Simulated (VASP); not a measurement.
All values below come from PBE GGA, VASP's PBE PAW potentials (set 64) (plane waves; VASP).

The input files of a VASP run:

INCAR:
```
# general
SYSTEM      =  B31N32
PREC        =  Normal
ENCUT       =  400
LREAL       =  Auto
LASPH       =  .TRUE.
ISYM        =  0
NELECT      =  255.0

# electronic loop
EDIFF       =  1E-6
NELM        =  100
NELMIN      =  4
ALGO        =  Fast

# smearing
ISMEAR      =  0
SIGMA       =  0.05

# functional
GGA         =  PE

# spin
ISPIN       =  2
MAGMOM      =  63*0.0476
NUPDOWN     =  3

# output
LWAVE       =  .TRUE.
LCHARG      =  .FALSE.
LORBIT      =  11

# other
LHYPERFINE  =  .TRUE.
```

**KPOINTS**
```
Regular mesh
0
Gamma
  1 1 1
0 0 0
```

POSCAR:
```
B31N32
1
    7.2488848260     0.0000000000     0.0000000000
    0.0000000000     7.2488848260     0.0000000000
    0.0000000000     0.0000000000     7.2488848260
B N
31 32
Direct
  0.5014024826   0.9987690122   0.0001131460
  0.7486974245   0.2507703313   0.9999395714
  0.7487755742   0.9980853217   0.2483855421
  0.0012701861   0.9981480813   0.0007529191
  0.2490067297   0.2507670032   0.0009024728
  0.5009988808   0.4984747732   0.0001562008
  0.7486862853   0.7503586365   0.0008185261
  0.2489195253   0.9987429971   0.2484134358
  0.5026814514   0.2520641718   0.2511208905
  0.7471094316   0.4968321953   0.2512431876
  0.5010034095   0.9988680270   0.5003815837
  0.7466665732   0.2527234203   0.4991356197
  0.7487856430   0.9989684874   0.7481604689
  0.0007163783   0.4979687176   0.0001601441
  0.2490342775   0.7503935243   0.0001113457
  0.0014270816   0.2508229337   0.2485086078
  0.2513293769   0.4990856709   0.2508137980
  0.5003262029   0.7485073327   0.2505128365
  0.0007690708   0.9987627015   0.5008628918
  0.2516692971   0.2521348639   0.5021032289
  0.7471966446   0.7479334251   0.5020060851
  0.2489545541   0.9980748672   0.7481758507
  0.4997361742   0.2528054471   0.7460297059
  0.7463296069   0.4996432008   0.7457791561
  0.0006672103   0.7503575035   0.2485022001
  0.0006701868   0.4984854277   0.5004864705
  0.2512197749   0.7483824640   0.4997073031
  0.0005297748   0.2507752047   0.7481518433
  0.2518865142   0.4968355224   0.7465558437
  0.5026491362   0.7479743191   0.7467481505
  0.0014112724   0.7503940581   0.7480746631
  0.6254836105   0.1228921769   0.1227032392
  0.8765172751   0.3739811236   0.1228547982
  0.8766880912   0.1228533616   0.3736187978
  0.1250077632   0.1245458916   0.1245201776
  0.3754012245   0.3745823713   0.1248281611
  0.6248073368   0.6240945943   0.1248030449
  0.8749579440   0.8743426932   0.1244562015
  0.3752343912   0.1245023565   0.3746299858
  0.6359086549   0.3632349208   0.3635299074
  0.8748655642   0.6242337089   0.3747279216
  0.6248030220   0.1246715426   0.6241664449
  0.8747143119   0.3747342085   0.6241819358
  0.8749596681   0.1245491407   0.8743687849
  0.1236718031   0.6249782339   0.1231431354
  0.3744086570   0.8758369809   0.1229938467
  0.1253677579   0.3746552423   0.3748613388
  0.3632428163   0.6366633435   0.3625423361
  0.6248331106   0.8742754660   0.3747393847
  0.1233024348   0.1229329537   0.6249145592
  0.3641740978   0.3633255117   0.6353400455
  0.6358453960   0.6355984460   0.6353187145
  0.8765577519   0.8761133297   0.6248660981
  0.3742097604   0.1228272068   0.8760741932
  0.6246636858   0.3747515312   0.8741684972
  0.8765435287   0.6252092661   0.8759397234
  0.1236374618   0.8757761341   0.3738764092
  0.1254431188   0.6241008660   0.6242343717
  0.3753416048   0.8742591719   0.6243158290
  0.1234512302   0.3739791587   0.8759832606
  0.3752737612   0.6242201233   0.8743814761
  0.6254577716   0.8761073976   0.8759932649
  0.1250082619   0.8743719037   0.8743954255
```

POTCAR, in this order: B N (PBE.64 set). Program: vasp_gam. Read from the step before: WAVECAR.

What VASP printed:

**OSZICAR**
```
       N       E                     dE             d eps       ncg     rms          rms(c)
DAV:   1    -0.522420281029E+03   -0.52242E+03   -0.29330E-03   904   0.109E-01    0.593E-01
RMM:   2    -0.522420928011E+03   -0.64698E-03   -0.29780E-02   719   0.293E-01    0.155E+00
RMM:   3    -0.522419434506E+03    0.14935E-02   -0.11038E-02   645   0.221E-01    0.642E-01
RMM:   4    -0.522418843988E+03    0.59052E-03   -0.22044E-03   701   0.903E-02    0.164E-01
RMM:   5    -0.522419151282E+03   -0.30729E-03   -0.42994E-04   730   0.482E-02    0.991E-02
RMM:   6    -0.522419202298E+03   -0.51016E-04   -0.12868E-04   751   0.245E-02    0.635E-02
RMM:   7    -0.522419199449E+03    0.28493E-05   -0.18506E-05   712   0.119E-02    0.191E-02
RMM:   8    -0.522419201594E+03   -0.21457E-05   -0.49595E-06   579   0.521E-03    0.109E-02
RMM:   9    -0.522419201806E+03   -0.21144E-06   -0.83966E-07   471   0.201E-03
   1 F= -.52241920E+03 E0= -.52240086E+03  d E =-.366833E-01  mag=     3.0000
```

OUTCAR:
```
------------------------ aborting loop because EDIFF is reached ----------------------------------------
  FORCE on cell =-STRESS in cart. coord.  units (eV):
  Direction    XX          YY          ZZ          XY          YZ          ZX
  --------------------------------------------------------------------------------------
  Total       16.7915448     17.2997299     16.8471434      0.5848681      0.5766091     -0.6041370
  in kB       70.6297446     72.7673076     70.8636075      2.4601120      2.4253726     -2.5411622
  external PRESSURE =      71.4202199 kB  Pullay stress =       0.0000000 kB
  volume of cell :      380.90
      direct lattice vectors                 reciprocal lattice vectors
     7.248884826  0.000000000  0.000000000     0.137952254  0.000000000  0.000000000
     0.000000000  7.248884826  0.000000000     0.000000000  0.137952254  0.000000000
     0.000000000  0.000000000  7.248884826     0.000000000  0.000000000  0.137952254
 POSITION                                       TOTAL-FORCE (eV/Angst)
 -----------------------------------------------------------------------------------
      3.63461      7.23996      0.00082         0.010428      0.001466     -0.005214
      5.42722      1.81781      7.24845        -0.000801     -0.002092     -0.007132
      5.42779      7.23501      1.80052        -0.010809      0.001355     -0.000806
      0.00921      7.23546      0.00546         0.003988     -0.000066     -0.002623
      1.80502      1.81778      0.00654         0.008925      0.002270     -0.007237
      3.63168      3.61339      0.00113        -0.003388     -0.004718     -0.013693
      5.42714      5.43926      0.00593        -0.004293      0.006249     -0.003294
      1.80439      7.23977      1.80072         0.016107      0.005059      0.005602
      3.64388      1.82718      1.82035        -0.006068      0.010254     -0.008206
      5.41571      3.60148      1.82123        -0.004602     -0.001299     -0.001470
      3.63172      7.24068      3.62721        -0.002239      0.004639      0.011041
      5.41250      1.83196      3.61818        -0.006566      0.010701      0.002549
      5.42786      7.24141      5.42333        -0.005567     -0.000883      0.003544
      0.00519      3.60972      0.00116        -0.000168     -0.000973     -0.005446
      1.80522      5.43952      0.00081        -0.002296     -0.003336     -0.003243
      0.01034      1.81819      1.80141        -0.002838     -0.000086     -0.002882
      1.82186      3.61781      1.81812         0.002663      0.008343     -0.012912
      3.62681      5.42584      1.81594        -0.006595     -0.009813      0.001627
      0.00557      7.23992      3.63070        -0.010166     -0.004991      0.007954
      1.82432      1.82770      3.63969         0.007965      0.006760      0.001722
      5.41634      5.42168      3.63898        -0.002353     -0.005035      0.009775
      1.80464      7.23493      5.42344         0.006435      0.003390     -0.004525
      3.62253      1.83256      5.40788        -0.003447     -0.000960      0.002198
      5.41006      3.62186      5.40607         0.010274      0.001061      0.015655
      0.00484      5.43926      1.80136        -0.001227      0.002970     -0.003903
      0.00486      3.61346      3.62797        -0.007955     -0.001445     -0.002736
      1.82106      5.42494      3.62232        -0.001114      0.007669      0.006505
      0.00384      1.81784      5.42327        -0.006775     -0.000915      0.002646
      1.82590      3.60150      5.41170        -0.008002      0.003054     -0.000028
      3.64365      5.42198      5.41309        -0.004308     -0.006458     -0.006722
      0.01023      5.43952      5.42271        -0.001682      0.002315     -0.000233
      4.53406      0.89083      0.88946         0.003842     -0.005316      0.010393
      6.35377      2.71095      0.89056         0.005079     -0.000215     -0.002206
      6.35501      0.89055      2.70832         0.001183     -0.001233      0.005652
      0.90617      0.90282      0.90263         0.007092     -0.003202      0.001616
      2.72124      2.71530      0.90486        -0.001350      0.010274      0.006894
      4.52916      4.52399      0.90468         0.003447     -0.000421      0.002203
      6.34247      6.33801      0.90217        -0.002693     -0.001602      0.011354
      2.72003      0.90250      2.71565        -0.009113     -0.013036      0.004936
      4.60963      2.63305      2.63519         0.009908      0.018852      0.001669
      6.34180      4.52500      2.71636         0.005855     -0.007416     -0.001088
      4.52913      0.90373      4.52451        -0.007527     -0.007701     -0.000644
      6.34070      2.71641      4.52462         0.009021      0.005406     -0.015978
      6.34248      0.90284      6.33820        -0.001484     -0.000120      0.004210
      0.89648      4.53040      0.89265         0.000494      0.011591     -0.001883
      2.71405      6.34884      0.89157        -0.007067      0.002510      0.003573
      0.90878      2.71583      2.71733         0.002025      0.002621      0.002946
      2.63311      4.61510      2.62803        -0.012823     -0.019968     -0.005484
      4.52934      6.33752      2.71644         0.008014     -0.006547     -0.002079
      0.89381      0.89113      4.52993         0.009880     -0.008351      0.000112
      2.63986      2.63370      4.60551        -0.004336      0.006971     -0.002155
      4.60917      4.60738      4.60535        -0.003047     -0.000629     -0.007175
      6.35407      6.35084      4.52958         0.011005     -0.006905      0.003224
      2.71260      0.89036      6.35056        -0.000989      0.004942      0.001887
      4.52812      2.71653      6.33675         0.003172      0.003135      0.006332
      6.35396      4.53207      6.34959         0.005463     -0.001807      0.006953
      0.89623      6.34840      2.71019        -0.005945      0.006404     -0.010313
      0.90932      4.52404      4.52500        -0.006293     -0.005331     -0.000032
      2.72081      6.33740      4.52559         0.000970     -0.008398     -0.007540
      0.89488      2.71093      6.34990        -0.007805     -0.002165      0.001262
      2.72032      4.52490      6.33829         0.001712     -0.000011     -0.000373
      4.53387      6.35080      6.34997         0.010439     -0.003730      0.006693
      0.90617      6.33822      6.33839         0.008348     -0.003087     -0.003476
 -----------------------------------------------------------------------------------
    total drift:                               -0.026967      0.061799      0.028399
  FREE ENERGIE OF THE ION-ELECTRON SYSTEM (eV)
  ---------------------------------------------------
  free  energy   TOTEN  =      -522.4192018059 eV

  energy  without entropy=     -522.3825185111  energy(sigma->0) =     -522.40086016

 total charge

# of ion       s       p       d       tot
------------------------------------------
    1        0.682   1.393   0.000   2.075
    2        0.674   1.367   0.000   2.041
    3        0.674   1.367   0.000   2.041
    4        0.673   1.365   0.000   2.038
    5        0.674   1.367   0.000   2.041
    6        0.674   1.369   0.000   2.043
    7        0.674   1.367   0.000   2.041
    8        0.674   1.368   0.000   2.042
    9        0.679   1.379   0.000   2.058
   10        0.678   1.378   0.000   2.056
   11        0.674   1.369   0.000   2.043
   12        0.678   1.378   0.000   2.056
   13        0.674   1.367   0.000   2.042
   14        0.682   1.391   0.000   2.073
   15        0.674   1.368   0.000   2.042
   16        0.674   1.368   0.000   2.042
   17        0.677   1.377   0.000   2.055
   18        0.678   1.379   0.000   2.057
   19        0.682   1.392   0.000   2.075
   20        0.678   1.379   0.000   2.057
   21        0.678   1.379   0.000   2.057
...
```
(Selected blocks of OUTCAR.)

At this cut-off the stress carries a Pulay error, which pulls relaxed volumes low. The cell is charged, with a uniform compensating background.  The supercell is sampled at Γ alone, which is coarse: total energies, pressure and levels can be off, energies of defects by several tenths of an eV.

The cell is a supercell with a defect, built from BN (zinc blende): vac_B, charge -2. NUPDOWN = 3 holds it in a high-spin excited state, with an electron raised into the conduction band: at this charge the vacancy has a single hole, so its ground state should have one unpaired electron. The energy, forces and pressure above belong to the excited state.
